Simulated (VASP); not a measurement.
These are rev-vdW-DF2, VASP's PBE PAW potentials (set 64) (plane waves; VASP) values and carry that method's errors.

VASP input:

### POSCAR
```
TlBr
1.0
  3.9900000000   0.0000000000   0.0000000000
  0.0000000000   3.9900000000   0.0000000000
  0.0000000000   0.0000000000   3.9900000000
Tl Br
1 1
Cartesian
  0.0000000000   0.0000000000   0.0000000000
  1.9950000000   1.9950000000   1.9950000000
```

KPOINTS:
```
Automatic mesh
0
Gamma
6 6 6
0 0 0
```

**INCAR**
```
SYSTEM  =  TlBr
PREC  =  Accurate; ENCUT  =  520; LREAL  =  .FALSE.
LASPH  =  .TRUE.
EDIFF  =  1E-6; NELM  =  100; ALGO  =  Normal
LMAXMIX  =  4
ISMEAR  =  0; SIGMA  =  0.05
GGA  =  MK; LUSE_VDW  =  .TRUE.; AGGAC  =  0.0
PARAM1  =  0.1234568; PARAM2  =  0.7114; ZAB_VDW  =  -1.8867
IBRION  =  2; NSW  =  60; ISIF  =  3
EDIFFG  =  -0.01
LWAVE  =  .FALSE.; LCHARG  =  .FALSE.
```

POTCAR, in this order: Tl_d Br (PBE.64 set). Program: vasp_std.

Unless said otherwise, spin-orbit coupling is left out, though it shifts the bands of the heavy elements here.

### Question
Predict the energy per atom (σ→0), volume per atom, band gap (on the k-mesh).

### Answer

```
Quantity                          Result
------------------------  --------------
energy per atom (σ→0)     -0.671 eV/atom
band gap (on the k-mesh)         1.81 eV
volume per atom            31.34 Å³/atom
```

File OSZICAR:
```
...
   2 F= -.13422031E+01 E0= -.13422031E+01  d E =-.875803E-03
       N       E                     dE             d eps       ncg     rms          rms(c)
DAV:   1    -0.134461717779E+01   -0.24135E-02   -0.44874E-02   560   0.178E+00    0.273E-01
DAV:   2    -0.134258944604E+01    0.20277E-02   -0.41277E-03   560   0.508E-01    0.882E-02
DAV:   3    -0.134229846098E+01    0.29099E-03   -0.11020E-03   560   0.266E-01    0.631E-02
DAV:   4    -0.134229478094E+01    0.36800E-05   -0.25984E-05   566   0.389E-02    0.551E-03
DAV:   5    -0.134229397308E+01    0.80786E-06   -0.62437E-06   560   0.193E-02
   3 F= -.13422940E+01 E0= -.13422940E+01  d E =-.966644E-03
```

The compound is TlBr in the CsCl type structure. This run relaxes it. Symmetry was kept, so distortions that lower it aren't found.
